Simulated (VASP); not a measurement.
# PtPb (F-43m) in VASP: a series of runs, part 3 of 3

VASP 6.6.1.

### Step 5. Single point, PBE0

Input file POSCAR:

```
PtPb
1.0
    0.0000000000      2.8652001200      2.8652001200
    2.8652001200      0.0000000000      2.8652001200
    2.8652001200      2.8652001200      0.0000000000
Pt Pb
1 1
Direct
    0.2500000000      0.2500000000      0.2500000000
    0.0000000000      0.0000000000      0.0000000000
```

Input file INCAR.step1:

```
ALGO = Normal ; EDIFF = 1E-5
ENCUT = 520 ; GGA = PE
ISIF = 2 ; ISMEAR = 0
LASPH = T ; LREAL = F
LWAVE = T ; NBANDS = 19
NELM = 60 ; PREC = Accurate
SIGMA = 0.005
```

Input file INCAR.step2:

```
AEXX = 0.25 ; ALGO = Normal
EDIFF = 1E-6 ; ENCUT = 520
GGA = PE ; ISIF = 2
ISMEAR = 0 ; ISTART = 1
LASPH = T ; LCHARG = T
LELF = T ; LHFCALC = T
LREAL = F ; LVHAR = T
LWAVE = F ; NBANDS = 19
NELM = 60 ; PREC = Accurate
PRECFOCK = Normal ; SIGMA = 0.005
```

Input file KPOINTS:

```
k-points
0
Gamma
  4 4 4
```

Potentials or basis: VASP PAW PBE potentials, release 64 (Pt, Pb_d).

Command:

```console
> cat potpaw_PBE.64/Pt/POTCAR potpaw_PBE.64/Pb_d/POTCAR > POTCAR
> cp INCAR.step1 INCAR
> mpirun -np 1 vasp_std > vasp.out
> cp INCAR.step2 INCAR
> mpirun -np 1 vasp_std > vasp.out
```

OUTCAR:

```text
AEXX = 0.25
   EDIFF = 1E-6
   ENCUT = 520
   GGA = PE
   ISIF = 2
   ISMEAR = 0
   ISTART = 1
   LASPH = T
   LHFCALC = T
   LREAL = F
   NELM = 60
   PREC = Accurate
   PRECFOCK = Normal

 ion  position               nearest neighbor table
   1  0.250  0.250  0.250-   2 2.48   2 2.48   2 2.48   2 2.48
   2  0.000  0.000  0.000-   1 2.48   1 2.48   1 2.48   1 2.48

  LATTYP: Found a face centered cubic cell.
 ALAT       =     5.7304002400

  Lattice vectors:

 A1 = (   0.0000000000,   2.8652001200,   2.8652001200)
 A2 = (   2.8652001200,   0.0000000000,   2.8652001200)
 A3 = (   2.8652001200,   2.8652001200,   0.0000000000)

Analysis of symmetry for initial positions (statically):
=====================================================================
 Subroutine PRICEL returns:
 Original cell was already a primitive cell.

 Routine SETGRP: Setting up the symmetry group for a
 face centered cubic supercell.

 Subroutine GETGRP returns: Found 24 space group operations
 (whereof 24 operations were pure point group operations)
 out of a pool of 48 trial point group operations.

The static configuration has the point symmetry T_d .

Analysis of symmetry for dynamics (positions and initial velocities):
=====================================================================
 Subroutine PRICEL returns:
 Original cell was already a primitive cell.

 Routine SETGRP: Setting up the symmetry group for a
 face centered cubic supercell.

 Subroutine GETGRP returns: Found 24 space group operations
 (whereof 24 operations were pure point group operations)
 out of a pool of 48 trial point group operations.

The dynamic configuration has the point symmetry T_d .

[... 99 lines left out ...]
   IMIX   =      1    mixing-type and parameters
     AMIX     =   0.40;   BMIX     =  1.00
     AMIX_MAG =   1.60;   BMIX_MAG =  1.00
  volume/ion in A,a.u.               =      23.52       158.73
  Fermi-wavevector in a.u.,A,eV,Ry     =   1.308118  2.471985 23.281921  1.711173
  Thomas-Fermi vector in A             =   2.438807
   LORBIT       =      0    0 simple, 1 ext, 2 COOP (PROOUT), +10 PAW based schemes
   GGA     = PE    functional components
   LHFCALC =     T    Hartree Fock is set to
   PRECFOCK=normal    Normal, Fast or Accurate (Low or Medium for compatibility)
   ENCUT4O =  -1.0   cutoff for four orbital integrals eV
   NKREDX  =     1    reduce k-point grid by
   NKREDY  =     1    reduce k-point grid by
   NKREDZ  =     1    reduce k-point grid by
   AEXX    =    0.2500 exact exchange contribution
   HFSCREEN=    0.0000 screening length (either q_TF or 0.3 A-1)
   HFSCREENC=   0.0000 screening length for correlation (either q_TF or 0.3 A-1)
   ENCUTFOCK=  -1.0 apply spherical cutoff to Coloumb kernel
   IVDW    =     0    specifies the selected vdW correction
   LEPSILON=     F    determine dielectric tensor
   LRPA    =     F    only Hartree local field effects (RPA)
 non-spin polarized calculation
 Gauss-broadening in eV      SIGMA  =   0.01
  energy-cutoff  :      520.00
  volume of cell :       47.04
 maximum number of plane-waves:      1283
  NGX = 24; NGY = 24; NGZ = 24

 number of electron      24.0000000 magnetization

 Free energy of the ion-electron system (eV)
  ---------------------------------------------------
  ext. energy  EPLUGINS =         0.00000000
  ---------------------------------------------------
  free energy    TOTEN  =       -10.88171433 eV

  energy without entropy =      -10.88144987  energy(sigma->0) =      -10.88158210

 E-fermi :   8.0715     XC(G=0):  -8.5224

 val. band max:        8.0714919174   @ k =  -0.2500   0.5000   0.2500
 cond. band min:       8.4508529386   @ k =  -0.2500   0.2500   0.0000
 fundamental gap:      0.3793610212
 Fermi energy:         8.0714919174

 k-point     1 :       0.0000    0.0000    0.0000
  band No.  band energies     occupation
      1     -11.7509      2.00000
      2     -11.7509      2.00000
      3     -11.7509      2.00000
      4     -11.6457      2.00000
      5     -11.6457      2.00000
      6      -5.5232      2.00000
[... 153 lines left out ...]
      6      -2.9010      2.00000
[... 11 lines left out ...]
     18      18.9132      0.00000
     19      24.6648      0.00000

------------------------ aborting loop because EDIFF is reached ----------------------------------------

  FORCE on cell =-STRESS in cart. coord.  units (eV):
  Direction    XX          YY          ZZ          XY          YZ          ZX
  --------------------------------------------------------------------------------------
  -------------------------------------------------------------------------------------
  Total        7.8979045      7.8979045      7.8979045     -0.0000000      0.0000000      0.0000000
  in kB      268.9847031    268.9847031    268.9847031     -0.0000000      0.0000000      0.0000000
  external PRESSURE =     268.9847031 kB  Pullay stress =       0.0000000 kB

 VOLUME and BASIS-vectors are now :
 -----------------------------------------------------------------------------
  energy-cutoff  :      520.00
  volume of cell :       47.04
      direct lattice vectors                 reciprocal lattice vectors
     0.000000000  2.865200120  2.865200120    -0.174507880  0.174507880  0.174507880
     2.865200120  0.000000000  2.865200120     0.174507880 -0.174507880  0.174507880
     2.865200120  2.865200120  0.000000000     0.174507880  0.174507880 -0.174507880

 POSITION                                       TOTAL-FORCE (eV/Angst)
 -----------------------------------------------------------------------------------
      1.43260      1.43260      1.43260        -0.000000      0.000000      0.000000
      0.00000      0.00000      0.00000         0.000000     -0.000000     -0.000000
 -----------------------------------------------------------------------------------
    total drift:                               -0.000007     -0.000008      0.000000

  FREE ENERGIE OF THE ION-ELECTRON SYSTEM (eV)
  ---------------------------------------------------
  free  energy   TOTEN  =       -10.8817143309 eV

  energy  without entropy=      -10.8814498670  energy(sigma->0) =      -10.88158210
```

OSZICAR.step1:

```text
N       E                     dE             d eps       ncg     rms          rms(c)
DAV:   1     0.211321658564E+03    0.21132E+03   -0.11749E+04   304   0.140E+03
DAV:   2     0.389525202046E+01   -0.20743E+03   -0.19940E+03   315   0.376E+02
DAV:   3    -0.797784333347E+01   -0.11873E+02   -0.11778E+02   356   0.995E+01
DAV:   4    -0.829723435909E+01   -0.31939E+00   -0.31922E+00   381   0.159E+01
DAV:   5    -0.830995621422E+01   -0.12722E-01   -0.12721E-01   395   0.306E+00    0.822E+00
DAV:   6    -0.819338883436E+01    0.11657E+00   -0.24708E-01   346   0.403E+00    0.447E+00
DAV:   7    -0.815576903655E+01    0.37620E-01   -0.36335E-02   412   0.302E+00    0.169E+00
DAV:   8    -0.815020762624E+01    0.55614E-02   -0.11009E-02   328   0.859E-01    0.142E-01
DAV:   9    -0.815025033587E+01   -0.42710E-04   -0.11872E-03   378   0.536E-01    0.352E-02
DAV:  10    -0.815027750957E+01   -0.27174E-04   -0.73313E-05   348   0.128E-01    0.153E-02
DAV:  11    -0.815028830261E+01   -0.10793E-04   -0.14161E-05   317   0.376E-02    0.317E-03
DAV:  12    -0.815028851357E+01   -0.21096E-06   -0.65806E-07   179   0.884E-03
   1 F= -.81502885E+01 E0= -.81501563E+01  d E =-.264464E-03
```

Wall time 14 min (1 thread of Intel Xeon Platinum 8175M at 2.50GHz (Skylake/Cascade Lake), shared host); peak memory 0.2 GiB.

What came out:

```yaml
Free_energy: -10.8817 eV
Pressure: 26.9 GPa
Band_gap_on_the_k_mesh: zero (bands 12 and 13 overlap by 7.45 eV)
```

Caveat: the k points lie up to 0.47 Å⁻¹ apart, too coarse for converged energies and pressures of a metal; the PAW data sets were made with another functional, which shifts forces and pressure a little; spin-orbit coupling is left out, which moves the levels of the heavy elements.

### Step 6. Overview

```csv
smearing,gap on the mesh (eV),pressure (GPa)
gaussian 0.05 eV,none,26.9
gaussian 0.025 eV,none,26.9
gaussian 0.01 eV,none,26.9
gaussian 0.005 eV,none,26.9
```

Alike in all rows: task single point; level PBE0; potentials or basis VASP PAW PBE potentials, release 64 (Pt, Pb_d); no spin polarisation; cell as given; k mesh 4 × 4 × 4; cutoff (eV) 520.

Caveats: all runs use coarse meshes; the PAW data sets were made with another functional, which shifts forces and pressure a little; spin-orbit coupling is left out, which moves the levels of the heavy elements.

Total energies depend on the potentials used, so only differences within one code and one set of settings carry meaning.
